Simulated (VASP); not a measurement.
A hypothetical cell of As, with a7-type layers much further apart than in real grey arsenic (a semimetal), and little force or stress:

```
As
1.0
    5.16241    -1.79406     0.50936
    5.16241     1.79406     0.50936
    4.24597     0.00000     3.47855
As
2
Cartesian
  3.08284   0.00000   0.95152
 11.48795   0.00000   3.54575
```

These are r2SCAN meta-GGA, VASP's PBE PAW potentials (set 64) (plane waves; VASP 6.6.1) values and carry that method's errors.

| run | ΔE (meV/atom) | σxx | σyy | σzz | largest shear component, with its sign (GPa) | largest force (eV/Å) | gap (eV) |
|---|---|---|---|---|---|---|---|
| as it is | 0.0 | 0.00 | 0.07 | 0.06 | -0.02 | 0.004 | 0.60 |
| after one change | 49.8 | 0.18 | 2.71 | 2.49 | 4.41 | 1.398 | 0.27 |
Stress is in GPa, positive when the cell is compressed; gaps are those on the k-mesh, and 0.00 means metallic.

Problem. Which change was made?
(A) biaxial strain of -0.5 % in the xy plane
(B) atom 1 (As) moved by -0.150 Å along z
(C) isotropic strain of +3.0 %
(D) atom 1 (As) moved by -0.075 Å along z

Solution. B, atom 1 (As) moved by -0.150 Å along z

The crystal is As in a stretched a7 structure with its layers far apart, so its gap and stresses aren't those of grey arsenic.
